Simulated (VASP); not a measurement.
**A VASP 6.6.1 single-point calculation on LaN**

INCAR

```
LCHARG = .FALSE.
ISMEAR = -1
EDIFF = 1E-7
NSW = 0
SIGMA = 0.02
GGA = PS
LWAVE = .FALSE.
IBRION = -1
NELM = 120
LREAL = .FALSE.
NBANDS = 15
PREC = Accurate
LASPH = .TRUE.
ENCUT = 520
ISIF = 2
BMIX = 3
```

KPOINTS

```
KPOINTS created by Atomic Simulation Environment
0
Gamma
6 6 6
0 0 0
```

POSCAR

```
La N
 1.0000000000000000
    -0.0336000000000000    2.9091000000000000    2.7907999999999999
     2.8706999999999998    0.0177000000000000    2.7395999999999998
     2.8624000000000001    2.8494000000000002    0.0261000000000000
 La  N
   1   1
Cartesian
  2.8921006000000000  2.9066165100000001  0.2537473200000000
  1.4747725500000000  1.4674545000000001  1.2830162700000001
```

The recommended PBE PAW datasets give the neutral cell 16 valence electrons.

Command

```
mpirun -np 1 vasp_std
```

Problem. How does this run end, and what does it give?

Solution. It converged. Results: gap between bands v and c on the k mesh 0.83 eV; least direct gap on the k mesh 1.59 eV; pressure -2.1 GPa; largest force 1.54 eV/Å. Band v is the last that the valence electrons fill when counted band by band, and c is the next.

OSZICAR

```
N       E                     dE             d eps       ncg     rms          rms(c)
DAV:   1     0.135177351076E+03    0.13518E+03   -0.59954E+03  3464   0.150E+03
DAV:   2     0.172300415105E+01   -0.13345E+03   -0.11803E+03  4176   0.224E+02
DAV:   3    -0.189726165655E+02   -0.20696E+02   -0.19994E+02  4949   0.114E+02
DAV:   4    -0.197188820265E+02   -0.74627E+00   -0.74055E+00  5571   0.197E+01
DAV:   5    -0.197610017457E+02   -0.42120E-01   -0.42112E-01  4841   0.450E+00    0.104E+01
DAV:   6    -0.170660770567E+02    0.26949E+01   -0.61252E+00  5796   0.138E+01    0.500E+00
DAV:   7    -0.164094620346E+02    0.65662E+00   -0.33092E+00  5702   0.945E+00    0.285E+00
DAV:   8    -0.162984824564E+02    0.11098E+00   -0.71372E-01  6072   0.621E+00    0.161E+00
DAV:   9    -0.162191411459E+02    0.79341E-01   -0.47737E-01  5580   0.393E+00    0.102E+00
DAV:  10    -0.162207229675E+02   -0.15818E-02   -0.25615E-02  5775   0.137E+00    0.300E-01
DAV:  11    -0.162281572525E+02   -0.74343E-02   -0.23970E-02  5392   0.987E-01    0.373E-01
DAV:  12    -0.162253896205E+02    0.27676E-02   -0.11643E-02  5944   0.122E+00    0.203E-01
DAV:  13    -0.162245155293E+02    0.87409E-03   -0.74649E-03  5386   0.453E-01    0.564E-02
DAV:  14    -0.162245185909E+02   -0.30615E-05   -0.48519E-04  6128   0.282E-01    0.180E-02
DAV:  15    -0.162245261784E+02   -0.75876E-05   -0.40313E-05  5410   0.446E-02    0.117E-02
DAV:  16    -0.162245245005E+02    0.16779E-05   -0.11315E-05  5892   0.399E-02    0.574E-03
DAV:  17    -0.162245251197E+02   -0.61917E-06   -0.42503E-06  6397   0.157E-02    0.646E-03
DAV:  18    -0.162245249563E+02    0.16339E-06   -0.78901E-07  5767   0.827E-03    0.204E-03
DAV:  19    -0.162245247756E+02    0.18071E-06   -0.17713E-06  6164   0.925E-03    0.162E-03
DAV:  20    -0.162245246080E+02    0.16766E-06   -0.29774E-07  4687   0.412E-03    0.451E-04
DAV:  21    -0.162245246447E+02   -0.36733E-07   -0.40316E-08  2180   0.181E-03
   1 F= -.16224525E+02 E0= -.16224525E+02  d E =-.112875E-10
```

On sound settings PBEsol gives a gap of 0.83 eV on its mesh and a pressure of -2.1 GPa for the intended cell.

Cost: the VASP run behind this (2 atoms in its input) took 2.4 min on one MPI rank of Intel Xeon Platinum 8488C. The host was shared with other jobs, which can slow a run.
